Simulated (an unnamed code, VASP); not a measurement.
**Cross-check of Si27C28 (start site: C_i (4-fold void)) between VASP and the unnamed code**

Aim: how closely do two programs agree when they are given the same cell, functional and k mesh? Of the first pair: The structure shown is the start of the unnamed-code relaxation below; VASP solves that cell, so the two are compared at the walk's first step.

Method: plane waves, with VASP 6.6.1 beside it; r2SCAN, in the unnamed code.

**1. The starting structure**

The cell holds 55 atoms: 27 Si and 28 C. Its edges and angles: a = 9.242 Å, b = 9.242 Å, c = 9.242 Å, α = 60.0°, β = 60.0°, γ = 60.0°. It derives from SiC (SiC (F-43m)). Nearest the centre at fractional (0.250, 0.917, 0.250): C55 at 0.05 Å, Si11 at 1.84 Å, Si10 at 1.86 Å, Si2 at 1.88 Å, Si17 at 1.91 Å, C28 at 2.14 Å, C43 at 2.16 Å, C37 at 2.17 Å. The cell carries charge −2.

**2. The unnamed code: relaxation, r2SCAN**

The unnamed code runs on its default PAW (the set named soft_2) files.

The two programs are compared at the cell with which this relaxation starts, whose forces are those of its first step.

Contents of input.yaml:

```yaml
crystal:
  lattice:
    - [0.0, 6.53484224, 6.53484224]
    - [6.53484224, 0.0, 6.53484224]
    - [6.53484224, 6.53484224, 0.0]
  atoms:
    - { symbol: Si, position: [0.0, 0.0, 0.0] }
    - { symbol: C, position: [0.08333333, 0.08333333, 0.08333333] }
    - { symbol: Si, position: [0.0, 0.0, 0.33333333] }
    - { symbol: C, position: [0.08333333, 0.08333333, 0.41666667] }
    - { symbol: Si, position: [0.0, 0.0, 0.66666667] }
    - { symbol: C, position: [0.08333333, 0.08333333, 0.75] }
    - { symbol: Si, position: [0.0, 0.33333333, 0.0] }
    - { symbol: C, position: [0.08333333, 0.41666667, 0.08333333] }
    - { symbol: Si, position: [0.0, 0.33333333, 0.33333333] }
    - { symbol: C, position: [0.08333333, 0.41666667, 0.41666667] }
    - { symbol: Si, position: [0.0, 0.33333333, 0.66666667] }
    - { symbol: C, position: [0.08333333, 0.41666667, 0.75] }
    - { symbol: Si, position: [0.0, 0.66666667, 0.0] }
    - { symbol: C, position: [0.08333333, 0.75, 0.08333333] }
    - { symbol: Si, position: [0.0, 0.66666667, 0.33333333] }
    - { symbol: C, position: [0.08333333, 0.75, 0.41666667] }
    - { symbol: Si, position: [0.0, 0.66666667, 0.66666667] }
    - { symbol: C, position: [0.08333333, 0.75, 0.75] }
    - { symbol: Si, position: [0.33333333, 0.0, 0.0] }
    - { symbol: C, position: [0.41666667, 0.08333333, 0.08333333] }
    - { symbol: Si, position: [0.33333333, 0.0, 0.33333333] }
    - { symbol: C, position: [0.41666667, 0.08333333, 0.41666667] }
    - { symbol: Si, position: [0.33333333, 0.0, 0.66666667] }
    - { symbol: C, position: [0.41666667, 0.08333333, 0.75] }
    - { symbol: Si, position: [0.33333333, 0.33333333, 0.0] }
    - { symbol: C, position: [0.41666667, 0.41666667, 0.08333333] }
    - { symbol: Si, position: [0.33333333, 0.33333333, 0.33333333] }
    - { symbol: C, position: [0.41666667, 0.41666667, 0.41666667] }
    - { symbol: Si, position: [0.33333333, 0.33333333, 0.66666667] }
    - { symbol: C, position: [0.41666667, 0.41666667, 0.75] }
    - { symbol: Si, position: [0.33333333, 0.66666667, 0.0] }
    - { symbol: C, position: [0.41666667, 0.75, 0.08333333] }
    - { symbol: Si, position: [0.33333333, 0.66666667, 0.33333333] }
    - { symbol: C, position: [0.41666667, 0.75, 0.41666667] }
    - { symbol: Si, position: [0.33333333, 0.66666667, 0.66666667] }
    - { symbol: C, position: [0.41666667, 0.75, 0.75] }
    - { symbol: Si, position: [0.66666667, 0.0, 0.0] }
    - { symbol: C, position: [0.75, 0.08333333, 0.08333333] }
    - { symbol: Si, position: [0.66666667, 0.0, 0.33333333] }
    - { symbol: C, position: [0.75, 0.08333333, 0.41666667] }
    - { symbol: Si, position: [0.66666667, 0.0, 0.66666667] }
    - { symbol: C, position: [0.75, 0.08333333, 0.75] }
    - { symbol: Si, position: [0.66666667, 0.33333333, 0.0] }
    - { symbol: C, position: [0.75, 0.41666667, 0.08333333] }
    - { symbol: Si, position: [0.66666667, 0.33333333, 0.33333333] }
    - { symbol: C, position: [0.75, 0.41666667, 0.41666667] }
    - { symbol: Si, position: [0.66666667, 0.33333333, 0.66666667] }
    - { symbol: C, position: [0.75, 0.41666667, 0.75] }
    - { symbol: Si, position: [0.66666667, 0.66666667, 0.0] }
    - { symbol: C, position: [0.75, 0.75, 0.08333333] }
    - { symbol: Si, position: [0.66666667, 0.66666667, 0.33333333] }
    - { symbol: C, position: [0.75, 0.75, 0.41666667] }
    - { symbol: Si, position: [0.66666667, 0.66666667, 0.66666667] }
    - { symbol: C, position: [0.75, 0.75, 0.75] }
    - { symbol: C, position: [0.25, 0.916667, 0.25] }
  host:
    repeats: [3, 3, 3]
    atoms:
      - { symbol: Si, position: [0.0, 0.0, 0.0] }
      - { symbol: C, position: [0.25, 0.25, 0.25] }
total_charge: -2
basis:
  ecutwfc: 500
  xc_grid: 2
hamiltonian:
  xc: r2scan
kpoints:
  mp_grid: { grid: [2, 2, 2], shift: [0.5, 0.5, 0.5] }
scf:
  occupations: { method: fixed }
  max_iter: 80
output:
  forces: true
  charged_corrections:
    epsilon: 7.01
    static_epsilon: 10.34
    defect_position: [0.25, 0.916667, 0.25]
relax:
  f_tol: 0.02
  max_steps: 80
  random_displacement: { amplitude: 0.05, seed: 3595 }
checkpoint:
  write: "../qm2.relax.run"
  compress: false
  write_wavefunctions: true
  write_every: 100000
```

Command:

```sh
> dft run input.yaml --threads 4 --pin off --max-ram 7536MiB --backend cpu --events-out ev --progress --plain --runs-dir out
```

Numbers of over 12 decimals in the logs are rounded to 6 here.

The log of the run:

```text
Engine: dft, aarch64-unknown-linux-gnu
Pseudopotentials: kind: paw
Pseudopotential: Si, paw, valence charge 4, recommended cutoff 500 eV (meta_gga), Si.paw
Pseudopotential: C, paw, valence charge 4, recommended cutoff 500 eV (meta_gga), C.paw
Functional definition: r2SCAN
  parameter k0 = 0.174
  parameter k1 = 0.065
  parameter a1 = 4.9479
  exchange = r2scan_x(k0 = k0, k1 = k1, a1 = a1)
  correlation = r2scan_c
Crystal: 55 atoms, lattice volume = 558.130 Å³
Basis set: ecut = 500 eV, 14163 PW (Γ), exchange–correlation on 144×144×144 points (8 copies of the dense FFT grid, shifted against one another)
Bands: 166, of which v1, the nominal top of the filled ones, is band 111 counted from 1 (110 counted from 0)
Symmetry: 1 space group operations
k-points: 4 of 8 (time reversal used)
Non-local potential: Si, projectors of the file, l = 0: 2, l = 1: 2, l = 2: 2
Non-local potential: C, projectors of the file, l = 0: 2, l = 1: 2, l = 2: 1
PAW form: soft (Blöchl's): semilocal exchange-correlation on the pseudo side does not see the compensation charge
PAW frozen core: Si, regenerated for the run's functional (the file was generated under x = pbe(κ = 0.804, μ = 0.219515), c = pbe(β = 0.066725))
PAW frozen core: C, regenerated for the run's functional (the file was generated under x = pbe(κ = 0.804, μ = 0.219515), c = pbe(β = 0.066725))
PAW one-centre angular grid: Si, 302 points (default); XC on 160 Gauss nodes
PAW one-centre angular grid: C, 302 points (default); XC on 239 of its mesh's 2573 points in the sphere
Initial density: superposition of atomic densities (neutral atoms scaled as one to the charged cell's electrons: chi_scale 0, normalization atom), corrected by the library's trained network
Initial wavefunctions: pseudopotential atomic-orbital guess
Functional: x = r2scan, c = r2scan; τ floored in thin density (d = 2e-4 eV/Å³)
SCF iter   1: F=—  HF=-24280.876964 eV  |F-HF|=—  |Δ(HF+E_count)|=         —  Δρ=1.42e-2  dr2=2.20e0  dr2_τ=5.39e0  ethr=1.77e-3  ⟨swp⟩=5.0  Hψ=2368  notcnv=0  defer=212
preconditioner: auto → Resta (q_TF=auto, 2.340 Å⁻¹)  ε∞=4.4  [insulator: Δε(μ)=0.148 eV  Ē_g=12.779 eV  n_scr=112 (ndim 8)  ℏωp=23.4 eV  f_vac=0.000  ε∞_Penn≈4.4]
SCF iter   2: F=—  HF=-24281.906827 eV  |F-HF|=—  |Δ(HF+E_count)|=    1.03e0  Δρ=7.87e-3  dr2=6.28e-1  dr2_τ=9.48e-2  ethr=9.89e-4  ⟨swp⟩=3.0  Hψ=1049  notcnv=0  defer=212
SCF iter   3: F=—  HF=-24281.851216 eV  |F-HF|=—  |Δ(HF+E_count)|=   5.56e-2  Δρ=3.90e-3  dr2=7.40e-2  dr2_τ=3.13e-3  ethr=2.83e-4  ⟨swp⟩=3.0  Hψ=819  notcnv=0  defer=212
SCF iter   4: F=—  HF=-24281.843054 eV  |F-HF|=—  |Δ(HF+E_count)|=   8.16e-3  Δρ=1.34e-3  dr2=1.26e-2  dr2_τ=1.04e-3  ethr=3.33e-5  ⟨swp⟩=3.0  Hψ=1148  notcnv=0  defer=212
SCF iter   5: F=—  HF=-24281.841455 eV  |F-HF|=—  |Δ(HF+E_count)|=   1.60e-3  Δρ=3.06e-4  dr2=7.97e-4  dr2_τ=6.33e-5  ethr=5.69e-6  ⟨swp⟩=2.8  Hψ=854  notcnv=0  defer=212
SCF iter   6: F=—  HF=-24281.841184 eV  |F-HF|=—  |Δ(HF+E_count)|=   2.72e-4  Δρ=1.63e-4  dr2=1.37e-4  dr2_τ=7.64e-6  ethr=3.59e-7  ⟨swp⟩=2.8  Hψ=885  notcnv=0  defer=198
SCF iter   7: F=—  HF=-24281.841210 eV  |F-HF|=—  |Δ(HF+E_count)|=   2.65e-5  Δρ=6.18e-5  dr2=2.59e-5  dr2_τ=2.19e-6  ethr=6.18e-8  ⟨swp⟩=2.2  Hψ=831  notcnv=0  defer=200
SCF iter   8: F=-24281.841212 eV  HF=-24281.841212 eV  |F-HF|=4.89e-7  |Δ(HF+E_count)|=   1.99e-6  Δρ=1.68e-5  dr2=1.63e-6  dr2_τ=1.55e-7  ethr=4.50e-9  ⟨swp⟩=4.0  Hψ=1904  notcnv=0
SCF 1 converged in 8 iterations: F = -24281.841212 eV  dr2 = 1.63e-6
  greatest PAW one-centre occupation: 0.776 electrons in one spin orbital (limit 2), on the C atom at site 54 (counted from 0), in its partial waves of l = 0
relax step   1: F+E_penalty+E_count = -24281.84121159 eV  Δ(F+E_penalty+E_count) = +0.000e0 eV  max|allowed force component| = 3.639e0 eV/Å  Δτ_max = 0.0000 Å  (8 SCF iters, dr2 threshold 1.00e-5 eV, accepted)
Initial density: handed on by an earlier stage of this run
Initial wavefunctions: those handed on with the density
iter 1 solved again at ethr=4.25e-4 eV; its pass at ethr=3.10e-3 eV (dr2=9.44e-1 eV) is discarded
SCF iter   1: F=—  HF=-24283.940424 eV  |F-HF|=—  |Δ(HF+E_count)|=         —  Δρ=1.20e-2  dr2=9.49e-1  dr2_τ=5.32e-1  ethr=4.25e-4  ⟨swp⟩=1.0  Hψ=2136  notcnv=0  defer=210
preconditioner: auto → Resta (q_TF=auto, 2.340 Å⁻¹)  ε∞=4.4  [insulator: Δε(μ)=0.114 eV  Ē_g=12.775 eV  n_scr=112 (ndim 8)  ℏωp=23.4 eV  f_vac=0.000  ε∞_Penn≈4.4]
SCF iter   2: F=—  HF=-24283.839089 eV  |F-HF|=—  |Δ(HF+E_count)|=   1.01e-1  Δρ=5.75e-3  dr2=2.78e-1  dr2_τ=2.31e-2  ethr=4.25e-4  ⟨swp⟩=3.0  Hψ=817  notcnv=0  defer=212
SCF iter   3: F=—  HF=-24283.817864 eV  |F-HF|=—  |Δ(HF+E_count)|=   2.12e-2  Δρ=4.16e-3  dr2=1.45e-1  dr2_τ=9.24e-3  ethr=1.25e-4  ⟨swp⟩=3.0  Hψ=735  notcnv=0  defer=212
[...]
k-point 2: bands = [... 107 lower, 9.1679, 9.4135, 10.5510, 11.9211, 12.3766, 12.9068, 13.0731, 13.3916, ... 51 higher]
  k-point 3: bands = [... 107 lower, 9.1203, 9.3662, 11.0437, 11.7989, 12.3388, 12.6807, 13.0362, 13.3022, ... 51 higher]
--- Relaxed structure (22 steps of the walk, 20 accepted, 0 SCFs on fresh bases) ---
  F+E_penalty+E_count = -24287.11774176 eV   max|allowed force component| = 1.175e-2 eV/Å
  atoms:
    - { symbol: Si, position: [-0.010631, -0.000373709, -0.000554744] }
    - { symbol: C, position: [0.014812, 0.103163, 0.100700] }
    - { symbol: Si, position: [0.00112568, -0.00198942, 0.339392] }
    - { symbol: C, position: [0.082198, 0.084079, 0.424552] }
    - { symbol: Si, position: [0.00330708, -0.00210259, 0.669481] }
    - { symbol: C, position: [0.086240, 0.080544, 0.752478] }
    - { symbol: Si, position: [-0.00947104, 0.338032, 0.00287499] }
    - { symbol: C, position: [0.085901, 0.409526, 0.086763] }
    - { symbol: Si, position: [0.000728012, 0.330693, 0.337476] }
    - { symbol: C, position: [0.084276, 0.415838, 0.418902] }
    - { symbol: Si, position: [0.00241244, 0.330572, 0.669082] }
    - { symbol: C, position: [0.086061, 0.412483, 0.753902] }
    - { symbol: Si, position: [0.00553487, 0.661213, 0.00261445] }
    - { symbol: C, position: [0.086121, 0.749478, 0.084949] }
    - { symbol: Si, position: [0.00113079, 0.666169, 0.335712] }
    - { symbol: C, position: [0.083216, 0.745890, 0.421383] }
    - { symbol: Si, position: [0.00366565, 0.662637, 0.668793] }
    - { symbol: C, position: [0.086859, 0.746844, 0.752225] }
    - { symbol: Si, position: [0.389158, -0.019585, -0.013004] }
    - { symbol: C, position: [0.437359, 0.080152, 0.083669] }
    - { symbol: Si, position: [0.333905, -0.000357521, 0.332626] }
    - { symbol: C, position: [0.417389, 0.081290, 0.420023] }
    - { symbol: Si, position: [0.336356, -0.00285538, 0.669807] }
    - { symbol: C, position: [0.424829, 0.080134, 0.747867] }
    - { symbol: Si, position: [0.337352, 0.327770, 0.00245988] }
    - { symbol: C, position: [0.416406, 0.415670, 0.085721] }
    - { symbol: Si, position: [0.334482, 0.331428, 0.336293] }
    - { symbol: C, position: [0.416607, 0.415738, 0.420322] }
    - { symbol: Si, position: [0.335990, 0.329553, 0.670532] }
    - { symbol: C, position: [0.419527, 0.414027, 0.752311] }
    - { symbol: Si, position: [0.336752, 0.665291, 0.0012649] }
    - { symbol: C, position: [0.432821, 0.735727, 0.083149] }
    - { symbol: Si, position: [0.334181, 0.667317, 0.332884] }
    - { symbol: C, position: [0.418029, 0.749191, 0.417394] }
    - { symbol: Si, position: [0.336241, 0.664454, 0.667911] }
    - { symbol: C, position: [0.419846, 0.747511, 0.751694] }
    - { symbol: Si, position: [0.677158, -0.00393285, 0.0015632] }
    - { symbol: C, position: [0.745988, 0.083673, 0.086219] }
    - { symbol: Si, position: [0.667983, -0.000296851, 0.336868] }
    - { symbol: C, position: [0.747675, 0.080864, 0.426206] }
    - { symbol: Si, position: [0.672053, -0.00308879, 0.667802] }
    - { symbol: C, position: [0.754424, 0.080247, 0.752606] }
    - { symbol: Si, position: [0.665937, 0.331751, 0.0034709] }
    - { symbol: C, position: [0.745899, 0.417483, 0.087907] }
    - { symbol: Si, position: [0.666760, 0.330004, 0.338313] }
    - { symbol: C, position: [0.750801, 0.415500, 0.419490] }
    - { symbol: Si, position: [0.669501, 0.330302, 0.669132] }
    - { symbol: C, position: [0.752144, 0.414372, 0.752909] }
    - { symbol: Si, position: [0.675735, 0.660082, 0.00136695] }
    - { symbol: C, position: [0.756327, 0.745981, 0.085204] }
    - { symbol: Si, position: [0.668530, 0.665431, 0.334858] }
    - { symbol: C, position: [0.751368, 0.748843, 0.418740] }
    - { symbol: Si, position: [0.669811, 0.664680, 0.668491] }
    - { symbol: C, position: [0.754722, 0.746387, 0.752024] }
    - { symbol: C, position: [0.178251, 1.025509, 0.123594] }
```

It took 7.8 min on 4 threads of Arm Neoverse V1, shared host; peak memory 2.8 GiB.

(Part 1 of 2 ends here.)

[Lines on the potential files, build, host, timing and source positions are cut from VASP's logs without a mark.]

[Logs are printed without paths, hosts, clocks, repeated set-up lines and the standing remarks that a program may print on its own settings, such as how far it seeks lower states.]

[Hosts, paths, dates, database ids (printed as entryN), source tags and the programs' standing remarks are cut or masked in the printed files.]

[VASP runs that did not converge can be left out without a line of their own.]
